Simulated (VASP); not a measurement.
All values below come from PBE GGA, VASP's PBE PAW potentials (set 64) (plane waves; VASP).

A VASP calculation is set up with these files.

### INCAR
```
ISYM=0
NELM=100   # most electronic steps
ISMEAR=0
PREC=Normal
SIGMA=0.05   # width (eV)
SYSTEM=Zn36O35S
LASPH=.True.   # aspherical one-centre terms
EDIFF=1E-5   # SCF stop (eV)
EDIFFG=-0.03   # ionic stop
ALGO=Fast   # Davidson, then RMM-DIIS
LWAVE=.True.
GGA=PE   # PBE
LMAXMIX=4
IBRION=2
LREAL=Auto   # projection in real space or not
ISIF=2   # forces and stress, cell fixed
LCHARG=.False.
ENCUT=400   # plane-wave cut-off (eV)
NELMIN=4
NSW=60   # most ionic steps
```

### KPOINTS
```
Automatic mesh
0
Gamma
1 1 1
0 0 0
```

### POSCAR
```
Zn36O35S
1
    4.9323206973    -8.5430314063     0.0000000000
    4.9323206973     8.5430314063     0.0000000000
    0.0000000000     0.0000000000    10.5847754337
Zn O S
36 35 1
Direct
  0.2222220000   0.1111110000   0.2500000000
  0.1111110000   0.2222220000   0.0000000000
  0.2222220000   0.1111110000   0.7500000000
  0.1111110000   0.2222220000   0.5000000000
  0.2222220000   0.4444440000   0.2500000000
  0.1111110000   0.5555560000   0.0000000000
  0.2222220000   0.4444440000   0.7500000000
  0.1111110000   0.5555560000   0.5000000000
  0.2222220000   0.7777780000   0.2500000000
  0.1111110000   0.8888890000   0.0000000000
  0.2222220000   0.7777780000   0.7500000000
  0.1111110000   0.8888890000   0.5000000000
  0.5555560000   0.1111110000   0.2500000000
  0.4444440000   0.2222220000   0.0000000000
  0.5555560000   0.1111110000   0.7500000000
  0.4399390000   0.2204020000   0.5044640000
  0.5571130000   0.4459570000   0.2461390000
  0.4444440000   0.5555560000   0.0000000000
  0.5555560000   0.4444440000   0.7500000000
  0.4409530000   0.5487960000   0.4999970000
  0.5555560000   0.7777780000   0.2500000000
  0.4444440000   0.8888890000   0.0000000000
  0.5555560000   0.7777780000   0.7500000000
  0.4444440000   0.8888890000   0.5000000000
  0.8888890000   0.1111110000   0.2500000000
  0.7777780000   0.2222220000   0.0000000000
  0.8888890000   0.1111110000   0.7500000000
  0.7777780000   0.2222220000   0.5000000000
  0.8888890000   0.4444440000   0.2500000000
  0.7777780000   0.5555560000   0.0000000000
  0.8888890000   0.4444440000   0.7500000000
  0.7833130000   0.5577550000   0.5017250000
  0.8888890000   0.7777780000   0.2500000000
  0.7777780000   0.8888890000   0.0000000000
  0.8888890000   0.7777780000   0.7500000000
  0.7777780000   0.8888890000   0.5000000000
  0.2222220000   0.1111110000   0.4410000000
  0.1111110000   0.2222220000   0.1910000000
  0.2222220000   0.1111110000   0.9410000000
  0.1111110000   0.2222220000   0.6910000000
  0.2222220000   0.4444440000   0.4410000000
  0.1111110000   0.5555560000   0.1910000000
  0.2222220000   0.4444440000   0.9410000000
  0.1111110000   0.5555560000   0.6910000000
  0.2222220000   0.7777780000   0.4410000000
  0.1111110000   0.8888890000   0.1910000000
  0.2222220000   0.7777780000   0.9410000000
  0.1111110000   0.8888890000   0.6910000000
  0.5555560000   0.1111110000   0.4410000000
  0.4444440000   0.2222220000   0.1910000000
  0.5555560000   0.1111110000   0.9410000000
  0.4444440000   0.2222220000   0.6910000000
  0.4444440000   0.5555560000   0.1910000000
  0.5555560000   0.4444440000   0.9410000000
  0.4444440000   0.5555560000   0.6910000000
  0.5555560000   0.7777780000   0.4410000000
  0.4444440000   0.8888890000   0.1910000000
  0.5555560000   0.7777780000   0.9410000000
  0.4444440000   0.8888890000   0.6910000000
  0.8888890000   0.1111110000   0.4410000000
  0.7777780000   0.2222220000   0.1910000000
  0.8888890000   0.1111110000   0.9410000000
  0.7777780000   0.2222220000   0.6910000000
  0.8888890000   0.4444440000   0.4410000000
  0.7777780000   0.5555560000   0.1910000000
  0.8888890000   0.4444440000   0.9410000000
  0.7777780000   0.5555560000   0.6910000000
  0.8888890000   0.7777780000   0.4410000000
  0.7777780000   0.8888890000   0.1910000000
  0.8888890000   0.7777780000   0.9410000000
  0.7777780000   0.8888890000   0.6910000000
  0.5579820000   0.4449110000   0.4448910000
```

POTCAR, in this order: Zn O S (PBE.64 set). Program: vasp_gam.

Output of the run:

OSZICAR:
```
...
RMM:   2    -0.316876841138E+03   -0.16702E-01   -0.18020E-01   776   0.845E-01    0.430E-01
RMM:   3    -0.316878223759E+03   -0.13826E-02   -0.24955E-02   776   0.323E-01    0.205E-01
RMM:   4    -0.316878170998E+03    0.52761E-04   -0.32453E-03   785   0.121E-01    0.164E-01
RMM:   5    -0.316878024047E+03    0.14695E-03   -0.78753E-04   771   0.655E-02    0.797E-02
RMM:   6    -0.316878042466E+03   -0.18419E-04   -0.26898E-04   753   0.293E-02    0.449E-02
RMM:   7    -0.316878034933E+03    0.75327E-05   -0.73594E-05   656   0.168E-02
   5 F= -.31687803E+03 E0= -.31687803E+03  d E =-.215915E+00
       N       E                     dE             d eps       ncg     rms          rms(c)
DAV:   1    -0.316893759977E+03   -0.15718E-01   -0.14398E+01   816   0.715E+00    0.617E-01
RMM:   2    -0.316913810595E+03   -0.20051E-01   -0.22254E-01   776   0.989E-01    0.440E-01
RMM:   3    -0.316914960366E+03   -0.11498E-02   -0.27699E-02   776   0.354E-01    0.234E-01
RMM:   4    -0.316914703363E+03    0.25700E-03   -0.35443E-03   781   0.135E-01    0.156E-01
RMM:   5    -0.316914546713E+03    0.15665E-03   -0.10381E-03   776   0.729E-02    0.588E-02
RMM:   6    -0.316914568179E+03   -0.21466E-04   -0.31926E-04   778   0.340E-02    0.316E-02
RMM:   7    -0.316914560377E+03    0.78020E-05   -0.82873E-05   683   0.188E-02
   6 F= -.31691456E+03 E0= -.31691456E+03  d E =-.365254E-01
       N       E                     dE             d eps       ncg     rms          rms(c)
DAV:   1    -0.316913669889E+03    0.89829E-03   -0.68283E+00   824   0.493E+00    0.425E-01
RMM:   2    -0.316923258393E+03   -0.95885E-02   -0.10638E-01   776   0.687E-01    0.298E-01
RMM:   3    -0.316923845813E+03   -0.58742E-03   -0.13561E-02   776   0.248E-01    0.161E-01
RMM:   4    -0.316923723397E+03    0.12242E-03   -0.17028E-03   781   0.938E-02    0.106E-01
RMM:   5    -0.316923646106E+03    0.77291E-04   -0.50035E-04   776   0.505E-02    0.408E-02
RMM:   6    -0.316923656766E+03   -0.10660E-04   -0.15601E-04   756   0.239E-02    0.218E-02
RMM:   7    -0.316923652729E+03    0.40370E-05   -0.40298E-05   540   0.133E-02
   7 F= -.31692365E+03 E0= -.31692365E+03  d E =-.456178E-01
       N       E                     dE             d eps       ncg     rms          rms(c)
DAV:   1    -0.316923546182E+03    0.11058E-03   -0.25991E-01   872   0.964E-01    0.807E-02
RMM:   2    -0.316923917815E+03   -0.37163E-03   -0.41035E-03   776   0.136E-01    0.578E-02
RMM:   3    -0.316923939457E+03   -0.21642E-04   -0.52432E-04   775   0.491E-02    0.328E-02
RMM:   4    -0.316923934028E+03    0.54291E-05   -0.68794E-05   688   0.191E-02
   8 F= -.31692393E+03 E0= -.31692393E+03  d E =-.458991E-01
       N       E                     dE             d eps       ncg     rms          rms(c)
DAV:   1    -0.316924441900E+03   -0.50244E-03   -0.93973E+00   832   0.587E+00    0.494E-01
RMM:   2    -0.316939275772E+03   -0.14834E-01   -0.16092E-01   776   0.835E-01    0.328E-01
RMM:   3    -0.316940031814E+03   -0.75604E-03   -0.19281E-02   776   0.305E-01    0.168E-01
RMM:   4    -0.316939923828E+03    0.10799E-03   -0.21863E-03   782   0.108E-01    0.120E-01
RMM:   5    -0.316939825604E+03    0.98224E-04   -0.59193E-04   776   0.562E-02    0.476E-02
RMM:   6    -0.316939838344E+03   -0.12740E-04   -0.17269E-04   753   0.254E-02    0.284E-02
RMM:   7    -0.316939832712E+03    0.56322E-05   -0.44395E-05   562   0.140E-02
   9 F= -.31693983E+03 E0= -.31693983E+03  d E =-.158987E-01
       N       E                     dE             d eps       ncg     rms          rms(c)
DAV:   1    -0.316935067487E+03    0.47709E-02   -0.53820E+00   832   0.444E+00    0.368E-01
RMM:   2    -0.316943597004E+03   -0.85295E-02   -0.92384E-02   776   0.630E-01    0.250E-01
RMM:   3    -0.316944019480E+03   -0.42248E-03   -0.11019E-02   776   0.230E-01    0.130E-01
RMM:   4    -0.316943948985E+03    0.70495E-04   -0.12422E-03   782   0.807E-02    0.948E-02
RMM:   5    -0.316943887620E+03    0.61365E-04   -0.35670E-04   776   0.425E-02    0.364E-02
RMM:   6    -0.316943895030E+03   -0.74104E-05   -0.99379E-05   721   0.195E-02
  10 F= -.31694390E+03 E0= -.31694390E+03  d E =-.199610E-01
       N       E                     dE             d eps       ncg     rms          rms(c)
DAV:   1    -0.316942248189E+03    0.16394E-02   -0.59203E+00   816   0.463E+00    0.365E-01
RMM:   2    -0.316951380710E+03   -0.91325E-02   -0.99423E-02   776   0.645E-01    0.224E-01
RMM:   3    -0.316951906855E+03   -0.52615E-03   -0.12402E-02   776   0.237E-01    0.124E-01
RMM:   4    -0.316951851307E+03    0.55548E-04   -0.14333E-03   780   0.852E-02    0.877E-02
RMM:   5    -0.316951787052E+03    0.64255E-04   -0.40243E-04   776   0.458E-02    0.325E-02
RMM:   6    -0.316951796625E+03   -0.95733E-05   -0.12594E-04   724   0.210E-02    0.212E-02
RMM:   7    -0.316951793120E+03    0.35052E-05   -0.35343E-05   533   0.119E-02
  11 F= -.31695179E+03 E0= -.31695179E+03  d E =-.789809E-02
       N       E                     dE             d eps       ncg     rms          rms(c)
DAV:   1    -0.316949033227E+03    0.27634E-02   -0.27977E+00   824   0.318E+00    0.246E-01
RMM:   2    -0.316953336498E+03   -0.43033E-02   -0.46810E-02   776   0.443E-01    0.154E-01
RMM:   3    -0.316953579567E+03   -0.24307E-03   -0.58525E-03   776   0.163E-01    0.869E-02
RMM:   4    -0.316953549319E+03    0.30248E-04   -0.67142E-04   780   0.582E-02    0.616E-02
RMM:   5    -0.316953516135E+03    0.33184E-04   -0.19854E-04   772   0.318E-02    0.225E-02
RMM:   6    -0.316953520809E+03   -0.46740E-05   -0.60389E-05   652   0.147E-02
  12 F= -.31695352E+03 E0= -.31695352E+03  d E =-.962578E-02
       N       E                     dE             d eps       ncg     rms          rms(c)
DAV:   1    -0.316950351381E+03    0.31648E-02   -0.54949E+00   824   0.444E+00    0.337E-01
RMM:   2    -0.316958300003E+03   -0.79486E-02   -0.86165E-02   776   0.599E-01    0.206E-01
RMM:   3    -0.316958811937E+03   -0.51193E-03   -0.11012E-02   777   0.223E-01    0.120E-01
RMM:   4    -0.316958778687E+03    0.33249E-04   -0.13432E-03   783   0.833E-02    0.857E-02
RMM:   5    -0.316958719709E+03    0.58978E-04   -0.34564E-04   776   0.425E-02    0.334E-02
RMM:   6    -0.316958729038E+03   -0.93289E-05   -0.11244E-04   719   0.196E-02    0.220E-02
RMM:   7    -0.316958724565E+03    0.44729E-05   -0.30872E-05   522   0.117E-02
  13 F= -.31695872E+03 E0= -.31695872E+03  d E =-.520376E-02
       N       E                     dE             d eps       ncg     rms          rms(c)
DAV:   1    -0.316956571269E+03    0.21578E-02   -0.20564E+00   840   0.272E+00    0.202E-01
RMM:   2    -0.316959539537E+03   -0.29683E-02   -0.32132E-02   776   0.366E-01    0.126E-01
RMM:   3    -0.316959722612E+03   -0.18307E-03   -0.40766E-03   776   0.136E-01    0.743E-02
RMM:   4    -0.316959708888E+03    0.13724E-04   -0.51040E-04   783   0.511E-02    0.529E-02
RMM:   5    -0.316959685392E+03    0.23495E-04   -0.13209E-04   736   0.262E-02    0.208E-02
RMM:   6    -0.316959688920E+03   -0.35280E-05   -0.43617E-05   589   0.121E-02
  14 F= -.31695969E+03 E0= -.31695969E+03  d E =-.616811E-02
       N       E                     dE             d eps       ncg     rms          rms(c)
DAV:   1    -0.316957761790E+03    0.19236E-02   -0.27982E+00   808   0.317E+00    0.239E-01
RMM:   2    -0.316961232453E+03   -0.34707E-02   -0.38255E-02   776   0.413E-01    0.163E-01
RMM:   3    -0.316961452368E+03   -0.21991E-03   -0.49084E-03   776   0.150E-01    0.895E-02
RMM:   4    -0.316961422470E+03    0.29898E-04   -0.60252E-04   780   0.571E-02    0.644E-02
RMM:   5    -0.316961394347E+03    0.28123E-04   -0.17768E-04   769   0.299E-02    0.231E-02
RMM:   6    -0.316961398585E+03   -0.42382E-05   -0.55372E-05   638   0.139E-02
  15 F= -.31696140E+03 E0= -.31696140E+03  d E =-.170966E-02
```

File OUTCAR:
```
------------------------ aborting loop because EDIFF is reached ----------------------------------------
  FORCE on cell =-STRESS in cart. coord.  units (eV):
  Direction    XX          YY          ZZ          XY          YZ          ZX
  --------------------------------------------------------------------------------------
  Total      -10.6358923    -10.2096918    -14.3177707     -0.0009525     -0.0079572      0.0019159
  in kB      -19.1033511    -18.3378434    -25.7164509     -0.0017108     -0.0142922      0.0034412
  external PRESSURE =     -21.0525485 kB  Pullay stress =       0.0000000 kB
  volume of cell :      892.02
      direct lattice vectors                 reciprocal lattice vectors
     4.932320697 -8.543031406  0.000000000     0.101372159 -0.058527234  0.000000000
     4.932320697  8.543031406  0.000000000     0.101372159  0.058527234  0.000000000
     0.000000000  0.000000000 10.584775434     0.000000000  0.000000000  0.094475316
  FREE ENERGIE OF THE ION-ELECTRON SYSTEM (eV)
  ---------------------------------------------------
  free  energy   TOTEN  =      -316.9613985851 eV

  energy  without entropy=     -316.9613985851  energy(sigma->0) =     -316.96139859

 reached required accuracy - stopping structural energy minimisation
```
(Selected blocks of OUTCAR.)

File CONTCAR:
```
Zn36O35S
   1.00000000000000
     4.9323206972999998   -8.5430314063000008    0.0000000000000000
     4.9323206972999998    8.5430314063000008    0.0000000000000000
     0.0000000000000000    0.0000000000000000   10.5847754337000008
  Zn              O               S
    36    35     1
Direct
     0.2240911032999309    0.1119015326537692    0.2503217040291621
     0.1099763202813921    0.2216440505478990    0.0029668392414822
     0.2181648052596834    0.1095232886559465    0.7530131549779415
     0.1109725641294056    0.2220147263649026    0.4995768332948176
     0.2241144082670037    0.4455512468448496    0.2501833540067645
     0.1113434110044245    0.5558757031744559    0.0025334405184283
     0.2184218949964670    0.4419962163005082    0.7528708901490609
     0.1120630332285877    0.5564812458282183    0.5016643635140365
     0.2222797266600743    0.7778184095406895    0.2507168349286161
     0.1114001073561069    0.8887400413388978    0.0027506271962997
     0.2221316694999606    0.7777680107224687    0.7522259225941827
     0.1119127401209433    0.8883885215921782    0.5016715499927187
     0.5542020513577887    0.1117431126615688    0.2503440053226886
     0.4432496686695842    0.2199830699477253    0.9933986438813278
     0.5578181957890030    0.1094059250499042    0.7529429415638401
     0.4318517478640060    0.1969089627244943    0.5105807818018641
     0.5558253591003770    0.4443969468976929    0.2253368760488394
     0.4432958323039117    0.5566312311333897    0.9934172430715298
     0.5558057328863142    0.4442572321330780    0.7464647087291962
     0.4322536183195999    0.5676101103161564    0.5103319260199433
     0.5543097179082338    0.7757915581631929    0.2502227471262788
     0.4440630955619836    0.8887126036283400    0.0025857624768692
     0.5577163234421427    0.7813680450207844    0.7528209755165374
     0.4432701373367146    0.8879132004434355    0.5016836625700843
     0.8886578816465300    0.1110327529360498    0.2517946421214228
     0.7782228094181410    0.2217247412619918    0.0031091276924874
     0.8886141679735540    0.1110314552238502    0.7507386781026318
     0.7773913076158060    0.2224170903359670    0.4994810542597923
     0.8883468325435557    0.4458195341356654    0.2503423261394287
     0.7801733280577879    0.5567829166861020    0.9933486846580305
     0.8906457634296718    0.4420836684036218    0.7529736354532381
     0.8033359794157012    0.5682735471428281    0.5106527126601685
     0.8883225325914680    0.7760036813241932    0.2503473404348612
     0.7782184383156998    0.8898617381241483    0.0029243367860605
     0.8906072650738577    0.7818553435284535    0.7530229306225851
     0.7776490541209590    0.8884080745885112    0.4996061877878591
     0.2176028797635137    0.1065969380277759    0.4396989257468038
     0.1113310703920100    0.2223762679122412    0.1920861595744162
     0.2191645545402749    0.1098491663780790    0.9409682374709402
     0.1104308580714337    0.2218632149895159    0.6894096903587563
     0.2178653633329144    0.4440721494183373    0.4395809988112346
     0.1113092517450653    0.5556941849064410    0.1911699971909195
     0.2192695203194126    0.4425627508126898    0.9408680920802499
     0.1115984352904832    0.5561526785072626    0.6908478170143870
     0.2221886777920452    0.7775270847585287    0.4405340381102575
     0.1112668409919520    0.8889419012729727    0.1913278622239281
     0.2222759540420803    0.7777911167441661    0.9412160934916077
     0.1114667953215636    0.8886520225418681    0.6908547531472423
     0.5552635659562951    0.1061390274236051    0.4397619697439274
     0.4420669989760980    0.2176666941615000    0.1818260186599535
     0.5573271599217144    0.1098930940629909    0.9409532768893309
     0.4417594370267538    0.2170481033014474    0.6979812929016975
     0.4422258464172275    0.5576992885769224    0.1818543747681674
     0.5556733507715408    0.4444728753433743    0.9374466538720860
     0.4420224225302266    0.5577568317013989    0.6977815011896661
     0.5556223145263630    0.7820396093589336    0.4396372660700982
     0.4443883898846843    0.8887812211706829    0.1911707983911663
     0.5573444236198924    0.7807447783735734    0.9408742610886706
     0.4437980973049814    0.8884230649747274    0.6909292039877540
     0.8885543579701755    0.1109018637832993    0.4407447234206583
     0.7775144576636166    0.2225536172006947    0.1922081707145622
     0.8887279704482340    0.1110457156289009    0.9404131691762347
     0.7778419564946286    0.2220356237458797    0.6893924661831222
     0.8937899683579945    0.4445924782937227    0.4397287246920688
     0.7825518440053442    0.5580504826175684    0.1818148854019199
     0.8901014973268132    0.4426079175206474    0.9409392358933885
     0.7830308969782179    0.5582203354098064    0.6980585899611508
     0.8936471201742534    0.7823781263171541    0.4397049428510174
     0.7774937298073858    0.8884092896880650    0.1920393291048419
     0.8902457315070093    0.7809429926053419    0.9409947917389181
     0.7778804236096900    0.8892048007093244    0.6894714939713718
     0.5561612122717464    0.4441921563846311    0.4389587488164947
```

At this cut-off the stress carries a Pulay error, which pulls relaxed volumes low. The supercell is sampled at Γ alone, which is coarse: total energies, pressure and levels can be off, energies of defects by several tenths of an eV.

The cell is a supercell with a defect, built from ZnO (wurtzite): S_O. The run is not spin-polarised, so no state with unpaired spins was tried.
